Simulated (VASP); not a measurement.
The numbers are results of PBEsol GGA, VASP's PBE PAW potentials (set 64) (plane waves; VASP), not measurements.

Input for VASP

**KPOINTS**
```
Automatic mesh
0
Gamma
9 9 6
0 0 0
```

KPOINTS_OPT:
```
k-points along high-symmetry lines
15
Line-mode
Reciprocal
  0.000000   0.000000   0.000000 ! GAMMA
  0.500000   0.500000   0.000000 ! S

  0.000000   0.000000   0.000000 ! GAMMA
  0.000000   0.000000   0.500000 ! Z

  0.000000   0.000000   0.000000 ! GAMMA
  0.500000   0.000000   0.000000 ! X

  0.000000   0.000000   0.000000 ! GAMMA
  0.000000   0.500000   0.000000 ! Y

  0.000000   0.000000   0.000000 ! GAMMA
  0.500000   0.000000   0.500000 ! U

  0.000000   0.000000   0.000000 ! GAMMA
  0.000000   0.500000   0.500000 ! T

  0.500000   0.500000   0.000000 ! S
  0.500000   0.500000   0.500000 ! R

  0.000000   0.000000   0.500000 ! Z
  0.500000   0.500000   0.500000 ! R
```

### INCAR
```
SYSTEM = C
PREC = Accurate; ENCUT = 520; LREAL = .False.
LASPH = .True.
EDIFF = 1E-6; NELM = 100; ALGO = Normal
ISMEAR = 0; SIGMA = 0.05
GGA = PS
ISIF = 2
LWAVE = .True.; LCHARG = .False.; LORBIT = 11
```

POSCAR:
```
C
1
    2.5403156900     0.0000000000     0.0000000000
    0.0000000000     2.5403156900     0.0000000000
    0.0000000000     0.0000000000     3.5446835113
C
4
Direct
  0.0000000000   0.0000000000   0.0000000000
  0.5000000000   0.0000000000   0.2500000000
  0.5000000000   0.5000000000   0.5000000000
  0.0000000000   0.5000000000   0.7500000000
```

POTCAR, in this order: C (PBE.64 set). Program: vasp_std.

What VASP printed:

**OUTCAR**
```
 ion  position               nearest neighbor table
   1  0.000  0.000  0.000-   2 1.55   4 1.55   4 1.55   2 1.55
   2  0.500  0.000  0.250-   1 1.55   3 1.55   3 1.55   1 1.55
   3  0.500  0.500  0.500-   2 1.55   4 1.55   2 1.55   4 1.55
   4  0.000  0.500  0.750-   1 1.55   3 1.55   1 1.55   3 1.55
  LATTYP: Found a simple tetragonal cell.
 ALAT       =     2.5403156900
 C/A-ratio  =     1.3953712624
 Subroutine PRICEL returns following result:
  LATTYP: Found a body centered tetragonal cell.
 ALAT       =     2.5403156900
 C/A-ratio  =     1.3953712624
 Subroutine GETGRP returns: Found 16 space group operations
The static configuration has the point symmetry D_2d.
 The point group associated with its full space group is D_4h.
The dynamic configuration has the point symmetry D_2d.
 Subroutine INISYM returns: Found 16 space group operations
 Subroutine IBZKPT returns following result:
 Found     60 irreducible k-points:

 Following reciprocal coordinates:
            Coordinates               Weight
  0.000000  0.000000  0.000000      1.000000
  0.111111  0.000000  0.000000      4.000000
  0.222222  0.000000  0.000000      4.000000
  0.333333  0.000000  0.000000      4.000000
  0.444444  0.000000  0.000000      4.000000
  0.111111  0.111111  0.000000      4.000000
  0.222222  0.111111  0.000000      8.000000
  0.333333  0.111111  0.000000      8.000000
  0.444444  0.111111  0.000000      8.000000
  0.222222  0.222222  0.000000      4.000000
  0.333333  0.222222  0.000000      8.000000
  0.444444  0.222222  0.000000      8.000000
  0.333333  0.333333  0.000000      4.000000
  0.444444  0.333333  0.000000      8.000000
  0.444444  0.444444  0.000000      4.000000
  0.000000  0.000000  0.166667      2.000000
  0.111111  0.000000  0.166667      8.000000
  0.222222  0.000000  0.166667      8.000000
...
```

**OSZICAR**
```
       N       E                     dE             d eps       ncg     rms          rms(c)
DAV:   1     0.285348148189E+02    0.28535E+02   -0.87902E+03  1440   0.132E+03
DAV:   2    -0.375695166648E+02   -0.66104E+02   -0.61262E+02  2040   0.215E+02
DAV:   3    -0.397536767336E+02   -0.21842E+01   -0.21722E+01  1840   0.372E+01
DAV:   4    -0.397760555219E+02   -0.22379E-01   -0.22335E-01  1780   0.397E+00
DAV:   5    -0.397765995684E+02   -0.54405E-03   -0.54395E-03  1800   0.501E-01    0.782E+00
DAV:   6    -0.388176073866E+02    0.95899E+00   -0.63259E-01  1600   0.628E+00    0.462E+00
DAV:   7    -0.384827701299E+02    0.33484E+00   -0.72586E-01  1660   0.687E+00    0.945E-01
DAV:   8    -0.384835301981E+02   -0.76007E-03   -0.13754E-02  1756   0.976E-01    0.366E-02
DAV:   9    -0.384835696499E+02   -0.39452E-04   -0.12266E-04  1732   0.104E-01    0.231E-02
DAV:  10    -0.384835866702E+02   -0.17020E-04   -0.12693E-05  1776   0.369E-02    0.308E-03
DAV:  11    -0.384835863391E+02    0.33109E-06   -0.51568E-07  1228   0.592E-03
   1 F= -.38483586E+02 E0= -.38483586E+02  d E =-.341277E-19
       N       E                     dE             ncg
       N       E                     dE             ncg
```

OUTCAR:
```
------------------------ aborting loop because EDIFF is reached ----------------------------------------
  FORCE on cell =-STRESS in cart. coord.  units (eV):
  Direction    XX          YY          ZZ          XY          YZ          ZX
  --------------------------------------------------------------------------------------
  Total       -1.6134953     -1.6134953      0.1056406      0.0000000      0.0000000      0.0000000
  in kB     -113.0122315   -113.0122315      7.3992620      0.0000000      0.0000000      0.0000000
  external PRESSURE =     -72.8750670 kB  Pullay stress =       0.0000000 kB
  volume of cell :       22.87
      direct lattice vectors                 reciprocal lattice vectors
     2.540315690  0.000000000  0.000000000     0.393651861  0.000000000  0.000000000
     0.000000000  2.540315690  0.000000000     0.000000000  0.393651861  0.000000000
     0.000000000  0.000000000  3.544683511     0.000000000  0.000000000  0.282112633
 POSITION                                       TOTAL-FORCE (eV/Angst)
 -----------------------------------------------------------------------------------
      0.00000      0.00000      0.00000         0.000000     -0.000000     -0.000000
      1.27016      0.00000      0.88617         0.000000     -0.000000      0.000000
      1.27016      1.27016      1.77234        -0.000000      0.000000     -0.000000
      0.00000      1.27016      2.65851        -0.000000      0.000000      0.000000
 -----------------------------------------------------------------------------------
    total drift:                                0.000000      0.000000      0.000000
  FREE ENERGIE OF THE ION-ELECTRON SYSTEM (eV)
  ---------------------------------------------------
  free  energy   TOTEN  =       -38.4835863391 eV

  energy  without entropy=      -38.4835863391  energy(sigma->0) =      -38.48358634

 total charge

# of ion       s       p       d       tot
------------------------------------------
    1        0.822   1.734   0.000   2.556
    2        0.822   1.734   0.000   2.556
    3        0.822   1.734   0.000   2.556
    4        0.822   1.734   0.000   2.556
--------------------------------------------------
tot          3.290   6.935   0.000  10.224
```
(Selected blocks of OUTCAR.)

**OUTCAR**
```
 val. band max:        9.7234673282   @ k =   0.0000   0.0000   0.0000

 cond. band min:      13.4032148903   @ k =   0.0000   0.0000   0.3333


 Fermi energy:        10.0195664312

 k-point     1 :       0.0000    0.0000    0.0000
  band No.  band energies     occupation
      1     -11.8206      2.00000
      2      -2.9866      2.00000
      3      -2.9866      2.00000
      4       3.1725      2.00000
      5       3.1725      2.00000
      6       9.5251      2.00000
      7       9.5251      2.00000
      8       9.7235      2.00000
      9      13.9686      0.00000
     10      13.9686      0.00000
     11      15.0010      0.00000
     12      15.1640      0.00000

 k-point     2 :       0.1111    0.0000    0.0000
  band No.  band energies     occupation
      1     -11.5953      2.00000
      2      -2.9246      2.00000
      3      -2.7860      2.00000
      4       2.1454      2.00000
      5       3.3613      2.00000
      6       8.3807      2.00000
      7       8.8315      2.00000
      8       9.3776      2.00000
      9      14.1534      0.00000
     10      15.3924      0.00000
     11      15.5029      0.00000
     12      15.8622      0.00000

 k-point     3 :       0.2222    0.0000    0.0000
  band No.  band energies     occupation
      1     -10.9227      2.00000
      2      -3.0836      2.00000
      3      -2.1859      2.00000
      4       0.4991      2.00000
      5       3.9128      2.00000
      6       6.1956      2.00000
      7       6.9508      2.00000
      8       8.9121      2.00000
      9      14.6979      0.00000
     10      16.0709      0.00000
     11      17.2561      0.00000
     12      17.2964      0.00000

 k-point     4 :       0.3333    0.0000    0.0000
  band No.  band energies     occupation
      1      -9.8138      2.00000
      2      -4.4333      2.00000
      3      -1.1936      2.00000
      4       0.2913      2.00000
      5       3.9452      2.00000
      6       4.7790      2.00000
...
```

The compound is C in the diamond structure. This cell is a film held at an in-plane strain of +1 % and +1 %.
